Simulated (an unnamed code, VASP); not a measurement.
## Zr2CF2: VASP beside the unnamed code

One calculation is typed for both programs; each brings its own data sets. How far apart do they land? The cell is taken from a series of runs on this material, whose earlier steps may have relaxed, scaled, displaced or heated it; both programs get it as it stands.

Method: plane waves, with VASP 6.6.1 beside it; PBE, in the unnamed code.

## (1) The structure

The cell holds 5 atoms: 1 C, 2 Zr and 2 F. Cell: a = 3.300 Å, b = 3.300 Å, c = 20.000 Å, α = 90.0°, β = 90.0°, γ = 120.0°. Vacuum lies along c.

As a file:

```cif
data_structure
_symmetry_space_group_name_H-M 'P 1'
_symmetry_Int_Tables_number 1
_cell_length_a 3.3000
_cell_length_b 3.3000
_cell_length_c 20.0000
_cell_angle_alpha 90.000
_cell_angle_beta 90.000
_cell_angle_gamma 120.000
_cell_volume 188.62
loop_
_atom_site_label
_atom_site_type_symbol
_atom_site_fract_x
_atom_site_fract_y
_atom_site_fract_z
_atom_site_occupancy
C1 C 0.00000 0.00000 0.50000 1
Zr2 Zr 0.33333 0.66667 0.56000 1
Zr3 Zr 0.66667 0.33333 0.44000 1
F4 F 0.66667 0.33333 0.61750 1
F5 F 0.33333 0.66667 0.38250 1
```

## (2) VASP: single point, PBE

A single point takes one fixed geometry, so differences don't come from the geometry; what else differs is listed under the comparison.

Lines of VASP's logs that name or quote its potential files are left out.

INCAR reads:

```
SYSTEM = Zr2CF2
PREC = Accurate
ENCUT = 520
EDIFF = 1E-06
NELM = 120
ISMEAR = 0
SIGMA = 0.1
LREAL = .FALSE.
ALGO = Normal
GGA = PE
NBANDS = 27
LASPH = .TRUE.
LORBIT = 11
LWAVE = .FALSE.
LCHARG = .FALSE.
ISIF = 2
LDIPOL = .TRUE.
IDIPOL = 3
DIPOL = 0.5 0.5 0.5
LVHAR = .TRUE.
GGA_COMPAT = .FALSE.
NELMDL = -8
KPAR = 2
```

POSCAR reads:

```
Zr2CF2
1.0
    3.3000000000      0.0000000000      0.0000000000
   -1.6500000000      2.8578800000      0.0000000000
    0.0000000000      0.0000000000     20.0000000000
C Zr F
1 2 2
Direct
    0.0000000000      0.0000000000      0.5000000000
    0.3333333333      0.6666666667      0.5600000000
    0.6666666667      0.3333333333      0.4400000000
    0.6666666667      0.3333333333      0.6175000000
    0.3333333333      0.6666666667      0.3825000000
```

KPOINTS reads:

```
Automatic mesh
0
Gamma
6 6 1
0 0 0
```

PAW data sets: C, Zr_sv and F (PBE family, release 64).

The run is started by

```bash
$ mpirun -np 2 vasp_std
```

Numbers of over 12 decimals in the logs are rounded to 6 here.

The log of the run:

```text
[banner, memory and clock lines left out]
running    2 mpi-ranks, on    1 nodes
 distrk:  each k-point on    1 cores,    2 groups
 distr:  one band on    1 cores,    1 groups

 POSCAR found type information on POSCAR C ZrF
 POSCAR found :  3 types and       5 ions
 LDA part: xc-table for (Slater+PW92), standard interpolation
 POSCAR, INCAR and KPOINTS ok, starting setup
 FFT: planning ... GRIDC
 FFT: planning ... GRID_SOFT
 FFT: planning ... GRID
 WAVECAR not read
 entering main loop
       N       E                     dE             d eps       ncg     rms          rms(c)
DAV:   1     0.428132782806E+03    0.42813E+03   -0.21975E+04   450   0.135E+03
DAV:   2    -0.884775525205E+01   -0.43698E+03   -0.43205E+03   472   0.389E+02
DAV:   3    -0.461132510311E+02   -0.37265E+02   -0.36912E+02   542   0.106E+02
DAV:   4    -0.487611786424E+02   -0.26479E+01   -0.26410E+01   652   0.242E+01
DAV:   5    -0.488583054776E+02   -0.97127E-01   -0.97117E-01   556   0.343E+00
DAV:   6    -0.488603829145E+02   -0.20774E-02   -0.20774E-02   556   0.537E-01
DAV:   7    -0.488604746989E+02   -0.91784E-04   -0.91784E-04   564   0.875E-02
DAV:   8    -0.488604773871E+02   -0.26882E-05   -0.26879E-05   548   0.162E-02    0.317E+01
DAV:   9    -0.410261566260E+02    0.78343E+01   -0.46180E+01   422   0.342E+01    0.118E+01
DAV:  10    -0.409619191811E+02    0.64237E-01   -0.25244E+00   539   0.911E+00    0.527E+00
DAV:  11    -0.408846851897E+02    0.77234E-01   -0.28013E-01   540   0.307E+00    0.746E-01
DAV:  12    -0.408679486187E+02    0.16737E-01   -0.88118E-02   505   0.116E+00    0.402E-01
DAV:  13    -0.408584101139E+02    0.95385E-02   -0.11763E-02   508   0.653E-01    0.169E-01
DAV:  14    -0.408523641069E+02    0.60460E-02   -0.80450E-03   561   0.541E-01    0.141E-01
[...]
DAV:  19    -0.408548257066E+02   -0.27870E-03   -0.57585E-05   441   0.307E-02    0.591E-03
DAV:  20    -0.408549455606E+02   -0.11985E-03   -0.14107E-05   419   0.154E-02    0.269E-03
DAV:  21    -0.408549957245E+02   -0.50164E-04   -0.31423E-06   449   0.615E-03    0.173E-03
DAV:  22    -0.408550523810E+02   -0.56656E-04   -0.44029E-06   441   0.606E-03    0.122E-03
DAV:  23    -0.408550647724E+02   -0.12391E-04   -0.25130E-07   396   0.241E-03    0.702E-04
DAV:  24    -0.408550720980E+02   -0.73256E-05   -0.16428E-07   358   0.148E-03    0.368E-04
DAV:  25    -0.408550733362E+02   -0.12381E-05   -0.42550E-08   345   0.892E-04    0.951E-05
DAV:  26    -0.408550735341E+02   -0.19792E-06   -0.63560E-09   312   0.371E-04
   1 F= -.40855074E+02 E0= -.40849357E+02  d E =-.114328E-01
```

From OUTCAR (step 2):

```text
ion  position               nearest neighbor table
   1  0.000  0.000  0.500-   2 2.25   3 2.25   3 2.25   2 2.25   3 2.25   2 2.25
   2  0.333  0.667  0.560-   4 2.23   4 2.23   4 2.23   1 2.25   1 2.25   1 2.25   3 3.06   3 3.06
                             3 3.06
   3  0.667  0.333  0.440-   5 2.23   5 2.23   5 2.23   1 2.25   1 2.25   1 2.25   2 3.06   2 3.06
                             2 3.06
   4  0.667  0.333  0.617-   2 2.23   2 2.23   2 2.23
   5  0.333  0.667  0.383-   3 2.23   3 2.23   3 2.23

  LATTYP: Found a hexagonal cell.
 ALAT       =     3.3000000000
 C/A-ratio  =     6.0606060606

 Subroutine GETGRP returns: Found 12 space group operations
 (whereof 12 operations were pure point group operations)

The static configuration has the point symmetry D_3d.

 Found      7 irreducible k-points:

   k-points           NKPTS =      7   k-points in BZ     NKDIM =      7   number of bands    NBANDS=     27

   dimension x,y,z NGX =    28 NGY =   28 NGZ =  150
   dimension x,y,z NGXF=    56 NGYF=   56 NGZF=  300

   ENCUT  =  520.0 eV  38.22 Ry    6.18 a.u.   6.14  6.14 37.19*2*pi/ulx,y,z

   NELECT =      42.0000    total number of electrons

 k-points in reciprocal lattice and weights: Automatic mesh
   0.00000000  0.00000000  0.00000000       0.028
   0.16666667 -0.00000000  0.00000000       0.167
   0.33333333 -0.00000000  0.00000000       0.167
   0.50000000 -0.00000000  0.00000000       0.083
   0.16666667  0.16666667  0.00000000       0.167
   0.33333333  0.16666667  0.00000000       0.333
   0.33333333  0.33333333  0.00000000       0.056

 dipolmoment           0.000000      0.000000     -0.000000 electrons x Angstroem

 average (electrostatic) potential at core
       1 -53.0339       2 -82.8886       3 -82.8886       4 -81.3005       5 -81.3005

 E-fermi :   1.1413

 k-point     1 :       0.0000    0.0000    0.0000
  band No.  band energies     occupation
    ...
     16      -6.7231      2.00000
     17      -6.3785      2.00000
     18      -2.8895      2.00000
     19      -1.7627      2.00000
     20      -1.7627      2.00000
     21       1.3415      0.00465
     22       1.3415      0.00464
     23       1.9862      0.00000
     24       2.6528      0.00000
     25       2.9120      0.00000
    ...

 k-point     2 :       0.1667   -0.0000    0.0000
  band No.  band energies     occupation
    ...
     17      -6.2147      2.00000
     18      -2.6437      2.00000
     19      -2.3668      2.00000
     20      -1.8651      2.00000
     21       0.6951      2.00000
     22       1.9505      0.00000
     23       2.2026      0.00000
     24       2.9846      0.00000
     25       3.1374      0.00000
     26       4.0174      0.00000
    ...

 k-point     3 :       0.3333   -0.0000    0.0000
  band No.  band energies     occupation
    ...
     17      -6.4660      2.00000
     18      -2.8696      2.00000
     19      -2.2202      2.00000
     20      -1.8630      2.00000
     21      -0.2863      2.00000
     22       3.0773      0.00000
     23       3.3426      0.00000
     24       3.4148      0.00000
     25       4.2324      0.00000
     26       4.5176      0.00000
    ...

  Total        3.7500673      3.7500572      7.0156950      0.0000000      0.0000000      0.0000000
  in kB       31.8538343     31.8537488     59.5927406      0.0000000      0.0000000      0.0000000
  external PRESSURE =      41.1001079 kB  Pullay stress =       0.0000000 kB

  energy-cutoff  :      520.00
  volume of cell :      188.62
      direct lattice vectors                 reciprocal lattice vectors
     3.300000000  0.000000000  0.000000000     0.303030303  0.174954862  0.000000000
    -1.650000000  2.857880000  0.000000000     0.000000000  0.349909723  0.000000000
     0.000000000  0.000000000 20.000000000     0.000000000  0.000000000  0.050000000

 POSITION                                       TOTAL-FORCE (eV/Angst)
 -----------------------------------------------------------------------------------
      0.00000      0.00000     10.00000        -0.000000      0.000000      0.000000
     -0.00000      1.90525     11.20000        -0.000000      0.000000     -0.999058
      1.65000      0.95263      8.80000         0.000000     -0.000000      0.999058
      1.65000      0.95263     12.35000        -0.000000     -0.000000      2.027204
     -0.00000      1.90525      7.65000         0.000000      0.000000     -2.027204
 -----------------------------------------------------------------------------------
    total drift:                                0.000000     -0.000000     -0.000000

  FREE ENERGIE OF THE ION-ELECTRON SYSTEM (eV)
  ---------------------------------------------------
  free  energy   TOTEN  =       -40.8550735341 eV

  energy  without entropy=      -40.8436407814  energy(sigma->0) =      -40.84935716

 vacuum level on the upper side and lower side of the slab         4.108         4.108

 total charge
# of ion       s       p       d       tot
------------------------------------------
    1        0.881   1.568   0.000   2.449
    2        2.169   6.020   1.739   9.928
    3        2.169   6.020   1.739   9.928
    4        1.738   4.386   0.000   6.123
    5        1.738   4.386   0.000   6.123
--------------------------------------------------
tot          8.694  22.379   3.478  34.552

[... 3 further parts left out ...]
```

The run ends at a pressure of 4.11 GPa, with forces up to 2.0 eV/Å.

## (3) the unnamed code: single point, PBE

The unnamed code runs on its default PAW (the set named soft_2) files.

The same cell, functional, mesh and smearing now go to the unnamed code, which takes its cutoff from its data sets.

input.yaml reads:

```yaml
crystal:
  lattice:
    - [3.3, 0.0, 0.0]
    - [-1.65, 2.85788, 0.0]
    - [0.0, 0.0, 20.0]
  atoms:
    - { symbol: C, position: [0.0, 0.0, 0.5] }
    - { symbol: Zr, position: [0.333333, 0.666667, 0.56] }
    - { symbol: Zr, position: [0.666667, 0.333333, 0.44] }
    - { symbol: F, position: [0.666667, 0.333333, 0.6175] }
    - { symbol: F, position: [0.333333, 0.666667, 0.3825] }
  periodic: [true, true, false]
kpoints:
  mp_grid: { grid: [6, 6, 1] }
hamiltonian:
  xc: pbe
scf:
  occupations: { method: gaussian, width: 0.1 }
output:
  forces: true
  stress: true
  eigenvalues: true
```

The run is started by

```bash
$ dft run input.yaml --threads 8 --pin off --max-ram 14336MiB --backend cpu --events-out ev --progress --plain --runs-dir out
```

The log of the run:

```text
Warning: crystal.periodic: the lattice vector that does not repeat stood 0.000° off the slab's normal, 20.000 Å along it as the deck builds it. The run solves the slab on a vector along the normal, 33.200 Å long, with every atom where it was (on the deck's vector they left 15.30 Å outside them, and the widest stretch free of ions among them is 1.20 Å). A fractional position that the run reports is one of the run's ce [...]
Warning: the atoms were moved onto the symmetric positions of the space group found under crystal.symmetry.tolerance 1.0e-5 (fractional; no operation is sought that the atoms, as they stand in a round, miss by more than twice it, and no atom is moved by as much as it), and the run uses the moved positions. Before a round's move an operation carried an atom to 3.30e-6 Å from where it should land, the largest such dist [...]
crystal.periodic: the lattice vector that does not repeat stood 0.000° off the slab's normal, 20.000 Å along it as the deck builds it. The run solves the slab on a vector along the normal, 33.200 Å long, with every atom where it was (on the deck's vector they left 15.30 Å outside them, and the widest stretch free of ions among them is 1.20 Å). A fractional position that the run reports is one of the run's cell, which [...]
Engine: dft, x86_64-unknown-linux-gnu
Pseudopotentials: kind: paw
Pseudopotential: C, paw, valence charge 4, recommended cutoff 420 eV (normal), C.paw
Pseudopotential: Zr, paw, valence charge 12, recommended cutoff 420 eV (normal), Zr.paw
Pseudopotential: F, paw, valence charge 7, recommended cutoff 420 eV (normal), F.paw
Functional definition: PBE
  parameter kappa = 0.804
  parameter beta = 0.066725
  exchange = pbe_x(kappa = kappa, mu = beta*pi^2/3)
  correlation = pbe_c(beta = beta)
Crystal: 5 atoms, lattice volume = 313.109 Å³
Basis set: ecut = 420 eV, 6243 PW (Γ), exchange–correlation on 48×48×450 points (8 copies of the dense FFT grid, shifted against one another)
Bands: 26, of which v1, the nominal top of the filled ones, is band 21 counted from 1 (20 counted from 0)
Symmetry: 12 space group operations
Space group: P-3m1 (ITA 164), of the structure as read, at distance tolerance 6.8e-5 Å
k-points: 7 of 36
Non-local potential: C, projectors of the file, l = 0: 2, l = 1: 2, l = 2: 1
Non-local potential: Zr, projectors of the file, l = 0: 3, l = 1: 2, l = 2: 2, l = 3: 2
Non-local potential: F, projectors of the file, l = 0: 2, l = 1: 2, l = 2: 1
PAW form: soft (Blöchl's): semilocal exchange-correlation on the pseudo side does not see the compensation charge
PAW one-centre angular grid: C, 110 points (default); XC on 64 Gauss nodes
PAW one-centre angular grid: Zr, 590 points (default); XC on 64 Gauss nodes
PAW one-centre angular grid: F, 110 points (default); XC on 64 Gauss nodes
Initial density: superposition of atomic densities (neutral atoms: chi_scale 0, normalization atom), corrected by the library's trained network
Initial wavefunctions: pseudopotential atomic-orbital guess
Functional: x = pbe(κ = 0.804, μ = 0.219515), c = pbe(β = 0.066725)
SCF iter   1: F=—  HF=-10240.744942 eV  |F-HF|=—  |Δ(HF+E_count)|=         —  Δρ=3.33e-3  dr2=2.88e-2  ethr=1.77e-3  ⟨swp⟩=9.7  Hψ=1210  notcnv=0
preconditioner: auto → LDOS  [insulator: Δε(μ)=0.212 eV  Ē_g=8.791 eV  σ=0.100 eV  W_gap=0.53  n_scr=20 (ndim 8)  ℏωp=9.8 eV  f_vac=0.777  D(μ)=2.23/eV (n_scr^D=10)  ε∞_Penn≈2.3  β→1.0]
SCF iter   2: F=—  HF=-10240.747162 eV  |F-HF|=—  |Δ(HF+E_count)|=   2.22e-3  Δρ=3.04e-3  dr2=1.66e-2  ethr=6.86e-5  ⟨swp⟩=3.3  Hψ=507  notcnv=0  defer=6
SCF iter   3: F=—  HF=-10240.742623 eV  |F-HF|=—  |Δ(HF+E_count)|=   4.54e-3  Δρ=4.35e-4  dr2=4.97e-4  ethr=3.96e-5  ⟨swp⟩=2.9  Hψ=367  notcnv=0  defer=6
SCF iter   4: F=—  HF=-10240.742541 eV  |F-HF|=—  |Δ(HF+E_count)|=   8.18e-5  Δρ=6.86e-5  dr2=1.24e-5  ethr=1.18e-6  ⟨swp⟩=3.9  Hψ=441  notcnv=0  defer=6
SCF iter   5: F=—  HF=-10240.742422 eV  |F-HF|=—  |Δ(HF+E_count)|=   1.19e-4  Δρ=2.73e-5  dr2=3.51e-6  ethr=2.94e-8  ⟨swp⟩=3.1  Hψ=384  notcnv=0  defer=6
SCF iter   6: F=—  HF=-10240.742424 eV  |F-HF|=—  |Δ(HF+E_count)|=   2.09e-6  Δρ=1.08e-5  dr2=3.76e-7  ethr=8.36e-9  ⟨swp⟩=2.6  Hψ=322  notcnv=0  defer=6
SCF iter   7: F=-10240.742425 eV  HF=-10240.742425 eV  |F-HF|=1.43e-7  |Δ(HF+E_count)|=   2.82e-7  Δρ=2.51e-6  dr2=1.93e-8  ethr=2.38e-10  ⟨swp⟩=16.1  Hψ=1200  notcnv=0
SCF 1 converged in 7 iterations: F = -10240.742425 eV  dr2 = 1.93e-8
  greatest PAW one-centre occupation: 0.996 electrons in one spin orbital (limit 2), on the Zr atom at site 2 (counted from 0), in its partial waves of l = 0
SCF converged after 7 iterations
Free energy (F): -10240.742425 eV
Harris-Foulkes:  -10240.742425 eV  (|F-HF|=1.43e-7)
Internal energy: -10240.730946 eV  (E = F + TS)
E sigma→0 (E₀):  -10240.736685 eV
Entropy (-TS):   -0.011479 eV (-2.296 meV/atom)
Fermi energy:    -2.942505 eV
--- Per-component energies (eV) ---
  E_band       = -892.002157
  E_kinetic    = 1180.462172
  E_local      = -109814.054968  (includes V_loc(G=0)·N_el)
  E_nonlocal   = 331.705732
  E_hartree    = 54180.764615
  E_xc         = -536.277636
  E_vxc        = -653.104043  (∫ρ·V_xc dr)
  E_paw        = -6407.791909  (= ΣΔE_a)
  E_vpaw       = -298.530961  (= ΣTr[D̂ρ^β])
  E_aug_tail   = 0.004162  (compensation charges beyond the density's cutoff)
  E_ewald      = 50824.456886
  E_smearing   = -0.011479  (= −TS)
  E_closure    = -0.000000  (closes the sum)
  Σ components = -10240.742425   (vs F -10240.742425, Δ=0.00e0)
--- Forces (eV/Å), atoms counted from 1 ---
  atom   1  C     -0.00000000     0.00000000     0.00000000
  atom   2  Zr    -0.00000000     0.00000000    -0.99821577
  atom   3  Zr     0.00000000    -0.00000000     0.99821577
  atom   4  F      0.00000000     0.00000000     2.00131107
  atom   5  F     -0.00000000    -0.00000000    -2.00131107
  max |Σ_I F_I| component: 9.25e-18 eV/Å
--- 2D stress c σ (N/m, compression-positive) ---
        6.222477       0.000000       0.000000
        0.000000       6.222477       0.000000
        0.000000       0.000000       0.000000
  P = ½ c Tr σ = 6.2225 N/m
--- Band table (eV; the first three rows and the last of 7) ---
  k-point 0: bands = [... 17 lower, -6.9718, -5.8471, -5.8471, -2.7412, -2.7412, -2.1014, -1.4488 (-1.4488°), -1.1859, ... 1 higher]
  k-point 1: bands = [... 17 lower, -6.7267, -6.4505, -5.9493, -3.3886, -2.1328, -1.8814, -1.1120 (-1.1120°), -0.9615, ... 1 higher]
  k-point 2: bands = [... 17 lower, -6.9537, -6.3052, -5.9477, -4.3701, -1.0068, -0.7422, -0.6762, 0.1469, ... 1 higher]
  k-point 6: bands = [... 17 lower, -6.8425, -6.8425, -6.1912, -2.4218, -1.5949, -1.5949, 0.0441, 0.4174, ... 1 higher]
  ° read free of the cell's end (the report's vacuum.weakly_bound_levels)
```

Elapsed: 1.4 s, on 8 threads of Intel Xeon 6975P-C (Granite Rapids), shared host.

## (4) Comparison

Known differences besides the potentials themselves: the unnamed code cuts the interaction across the vacuum, VASP repeats the sheet with a dipole correction (LDIPOL); the cutoff is 420 eV in the unnamed code and 520 eV in VASP. Total energies have different zeros and are not compared.

Forces (eV/Å; atoms numbered as in POSCAR):

| atom | unnamed code x, y, z | VASP x, y, z |
| --- | --- | --- |
| C1 | 0.000, 0.000, 0.000 | 0.000, 0.000, 0.000 |
| Zr2 | 0.000, 0.000, -0.998 | 0.000, 0.000, -0.999 |
| Zr3 | 0.000, 0.000, 0.998 | 0.000, 0.000, 0.999 |
| F4 | 0.000, 0.000, 2.001 | 0.000, 0.000, 2.027 |
| F5 | 0.000, 0.000, -2.001 | 0.000, 0.000, -2.027 |

The forces differ by 9.5 meV/Å r.m.s., which is 1.1 % of the r.m.s. force of 0.825 eV/Å (both taken over all components). Where the cell holds vacuum, a pressure given here is an average over it and none of the material.

## (5) Outcome

```json
{"r.m.s. force difference (single point, PBE)": "1.1 % of the r.m.s. force"}
```

**Reading.** The r.m.s. force difference is 1.1 % of the r.m.s. force (single point, PBE), within the 3 % picked in this series as the mark of a large difference. Such differences can come from data sets, numerical settings and the points named under the comparisons, not from the functional's error against experiment.

[Lines on the potential files, build, host, timing and source positions are cut from VASP's logs without a mark.]

[Logs are printed without paths, hosts, clocks, repeated set-up lines and the standing remarks that a program may print on its own settings, such as how far it seeks lower states.]

[Hosts, paths, dates, database ids (printed as entryN), source tags and the programs' standing remarks are cut or masked in the printed files.]

[VASP runs that did not converge can be left out without a line of their own.]
